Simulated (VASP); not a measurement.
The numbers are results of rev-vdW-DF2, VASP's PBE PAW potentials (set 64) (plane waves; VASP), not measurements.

The input files of a VASP run:

### INCAR
```
AGGAC = 0.0
ALGO = Normal
EDIFF = 1E-7
ENCUT = 520
GGA = MK
ISIF = 2
ISMEAR = -5
LASPH = .TRUE.
LCHARG = .TRUE.
LEFG = .TRUE.
LMAXMIX = 4
LORBIT = 11
LREAL = .FALSE.
LUSE_VDW = .TRUE.
LWAVE = .FALSE.
NEDOS = 601
NELM = 100
PARAM1 = 0.1234568
PARAM2 = 0.7114
PREC = Accurate
SYSTEM = SnS2
ZAB_VDW = -1.8867
```

File KPOINTS:
```
K-points
0
Gamma
8 8 4
0 0 0
```

### POSCAR
```
SnS2
1
    1.8451937216    -3.1959695610     0.0000000000
    1.8451937216     3.1959695610    -0.0000000000
    0.0000000000    -0.0000000000     5.8736450099
Sn S
1 2
Direct
  1.0000000000   0.0000000000   0.0000000000
  0.3333330000   0.6666670000   0.2524743180
  0.6666670000   0.3333330000   0.7475256820
```

POTCAR, in this order: Sn_d S (PBE.64 set). Program: vasp_std.

Output of the run:

File OSZICAR:
```
       N       E                     dE             d eps       ncg     rms          rms(c)
DAV:   1     0.207851510060E+03    0.20785E+03   -0.12679E+04  1199   0.180E+03
DAV:   2     0.144833955492E+02   -0.19337E+03   -0.18987E+03  1302   0.412E+02
DAV:   3    -0.757415927626E+01   -0.22058E+02   -0.21738E+02  1527   0.126E+02
DAV:   4    -0.828768681647E+01   -0.71353E+00   -0.71274E+00  1533   0.238E+01
DAV:   5    -0.830510789842E+01   -0.17421E-01   -0.17418E-01  1815   0.377E+00    0.805E+00
DAV:   6    -0.783417653314E+01    0.47093E+00   -0.12405E+00  1785   0.122E+01    0.594E+00
DAV:   7    -0.781515942403E+01    0.19017E-01   -0.25861E-01  1541   0.339E+00    0.209E+00
DAV:   8    -0.781465829845E+01    0.50113E-03   -0.22479E-02  1543   0.156E+00    0.647E-01
DAV:   9    -0.781483483528E+01   -0.17654E-03   -0.22438E-03  1495   0.409E-01    0.140E-01
DAV:  10    -0.781480885646E+01    0.25979E-04   -0.33940E-04  1666   0.149E-01    0.748E-02
DAV:  11    -0.781483502470E+01   -0.26168E-04   -0.48169E-05  1476   0.509E-02    0.169E-02
DAV:  12    -0.781483468837E+01    0.33632E-06   -0.34613E-06  1686   0.155E-02    0.111E-02
DAV:  13    -0.781483520052E+01   -0.51215E-06   -0.13947E-06  1387   0.120E-02    0.240E-03
DAV:  14    -0.781483519060E+01    0.99221E-08   -0.76266E-08  1039   0.214E-03
   1 F= -.78148352E+01 E0= -.78148352E+01  d E =0.000000E+00
```

OUTCAR:
```
------------------------ aborting loop because EDIFF is reached ----------------------------------------
  FORCE on cell =-STRESS in cart. coord.  units (eV):
  Direction    XX          YY          ZZ          XY          YZ          ZX
  --------------------------------------------------------------------------------------
  Total       -0.0829658     -0.0829658     -0.0509127     -0.0000000      0.0000000      0.0000000
  in kB       -1.9187893     -1.9187896     -1.1774827     -0.0000000      0.0000000      0.0000000
  external PRESSURE =      -1.6716872 kB  Pullay stress =       0.0000000 kB
  volume of cell :       69.28
      direct lattice vectors                 reciprocal lattice vectors
     1.845193722 -3.195969561  0.000000000     0.270974258 -0.156447047  0.000000000
     1.845193722  3.195969561  0.000000000     0.270974258  0.156447047  0.000000000
     0.000000000  0.000000000  5.873645010     0.000000000  0.000000000  0.170252032
  FREE ENERGIE OF THE ION-ELECTRON SYSTEM (eV)
  ---------------------------------------------------
  free  energy   TOTEN  =        -7.8148351906 eV

  energy  without entropy=       -7.8148351906  energy(sigma->0) =       -7.81483519

 total charge

# of ion       s       p       d       tot
------------------------------------------
    1        1.030   1.018  10.132  12.179
    2        1.369   2.317   0.000   3.686
    3        1.369   2.317   0.000   3.686
--------------------------------------------------
tot          3.769   5.651  10.132  19.551

 Electric field gradients after diagonalization (V/A^2)
 (convention: |V_zz| > |V_xx| > |V_yy|)
----------------------------------------------------------------------
 ion       V_xx      V_yy      V_zz     asymmetry (V_yy - V_xx)/ V_zz
----------------------------------------------------------------------
   1      -6.385    -6.379    12.764       0.000
   2      22.219    22.218   -44.438       0.000
   3      22.219    22.218   -44.438       0.000
```
(Selected blocks of OUTCAR.)

### OUTCAR
```
 val. band max:        4.4591311730   @ k =   0.0000   0.0000   0.0000

 cond. band min:       5.7186535375   @ k =   0.5000   0.0000   0.2500


 Fermi energy:         4.4677933269

 k-point     1 :       0.0000    0.0000    0.0000
  band No.  band energies     occupation
      1     -16.5247      2.00000
      2     -16.5247      2.00000
      3     -16.4842      2.00000
      4     -16.4613      2.00000
      5     -16.4613      2.00000
      6      -9.1925      2.00000
      7      -7.2047      2.00000
      8      -1.2420      2.00000
      9       3.7645      2.00000
     10       3.7645      2.00000
     11       4.0174      2.00000
     12       4.0174      2.00000
     13       4.4591      2.00000
     14       6.0073      0.00000
     15       7.9528      0.00000
     16       9.7043      0.00000
     17       9.7043      0.00000

 k-point     2 :       0.1250    0.0000    0.0000
  band No.  band energies     occupation
      1     -16.5331      2.00000
      2     -16.5167      2.00000
      3     -16.4782      2.00000
      4     -16.4665      2.00000
      5     -16.4607      2.00000
      6      -9.0248      2.00000
      7      -7.0951      2.00000
      8      -1.2045      2.00000
      9       2.4909      2.00000
     10       3.2501      2.00000
     11       3.4082      2.00000
     12       4.2351      2.00000
     13       4.4499      2.00000
     14       6.8252      0.00000
     15       8.6228      0.00000
     16       9.4518      0.00000
     17       9.9849      0.00000

 k-point     3 :       0.2500    0.0000    0.0000
  band No.  band energies     occupation
      1     -16.5566      2.00000
      2     -16.5018      2.00000
      3     -16.4808      2.00000
      4     -16.4584      2.00000
      5     -16.4543      2.00000
      6      -8.5442      2.00000
      7      -6.8384      2.00000
      8      -1.3262      2.00000
      9       1.0503      2.00000
     10       2.2755      2.00000
     11       2.5837      2.00000
...
```

Unless said otherwise, spin-orbit coupling is left out, though it shifts the bands of the heavy elements here.

The compound is SnS2 in the 1T layered structure. It was relaxed first.
